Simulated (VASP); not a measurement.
The cell holds one BN (wurtzite) (1 0 -1 0) slab, with vacuum along c, ions free to move until forces fall under 0.03 eV/Å, no reconstruction beyond this cell, dipole correction on. Ionisation potential and electron affinity count from the cell's own band edges, surface states included.

Data:

```yaml
crystal:
  lattice:
    - [4.22539, 0.00000, 0.00000]
    - [0.00000, 2.55508, 0.00000]
    - [0.00000, 0.00000, 30.51920]
  atoms:
    - { symbol: B, position: [0.02952, 0.00000, 0.72253] }
    - { symbol: B, position: [0.49334, 0.50000, 0.70939] }
    - { symbol: B, position: [0.00514, 0.50000, 0.65656] }
    - { symbol: B, position: [0.49799, 0.00000, 0.63352] }
    - { symbol: B, position: [0.00112, 0.00000, 0.58472] }
    - { symbol: B, position: [0.49980, 0.50000, 0.56054] }
    - { symbol: B, position: [0.00036, 0.50000, 0.51216] }
    - { symbol: B, position: [0.50036, 0.00000, 0.48784] }
    - { symbol: B, position: [0.99980, 0.00000, 0.43946] }
    - { symbol: B, position: [0.50112, 0.50000, 0.41528] }
    - { symbol: B, position: [0.99799, 0.50000, 0.36648] }
    - { symbol: B, position: [0.50514, 0.00000, 0.34344] }
    - { symbol: B, position: [0.99334, 0.00000, 0.29061] }
    - { symbol: B, position: [0.52952, 0.50000, 0.27747] }
    - { symbol: N, position: [0.35690, 0.00000, 0.72813] }
    - { symbol: N, position: [0.86762, 0.50000, 0.70885] }
    - { symbol: N, position: [0.37434, 0.50000, 0.65701] }
    - { symbol: N, position: [0.87429, 0.00000, 0.63363] }
    - { symbol: N, position: [0.37486, 0.00000, 0.58460] }
    - { symbol: N, position: [0.87480, 0.50000, 0.56071] }
    - { symbol: N, position: [0.37492, 0.50000, 0.51201] }
    - { symbol: N, position: [0.87492, 0.00000, 0.48799] }
    - { symbol: N, position: [0.37480, 0.00000, 0.43929] }
    - { symbol: N, position: [0.87486, 0.50000, 0.41540] }
    - { symbol: N, position: [0.37429, 0.50000, 0.36637] }
    - { symbol: N, position: [0.87434, 0.00000, 0.34299] }
    - { symbol: N, position: [0.36762, 0.00000, 0.29115] }
    - { symbol: N, position: [0.85690, 0.50000, 0.27187] }
```

Level of theory: PBE GGA, VASP's PBE PAW potentials (set 64) (plane waves; VASP). Settings: 450 eV cut-off, 5×8×1 Γ-centred mesh, Gaussian smearing of 0.050 eV, potentials B N.

At this cut-off the stress carries a Pulay error, which pulls relaxed volumes low. Slab and bulk use different k-meshes, so the surface energy is good to a few per cent at best.

Task: Predict its surface energy, ionisation potential, electron affinity.

Result: 
The surface energy comes out as 1.95 J/m^2 and the ionisation potential comes out as 6.43 eV. The electron affinity is 2.56 eV.

The cell is a thin slab with vacuum, built from BN (wurtzite, a metastable high-pressure form): (100) face.
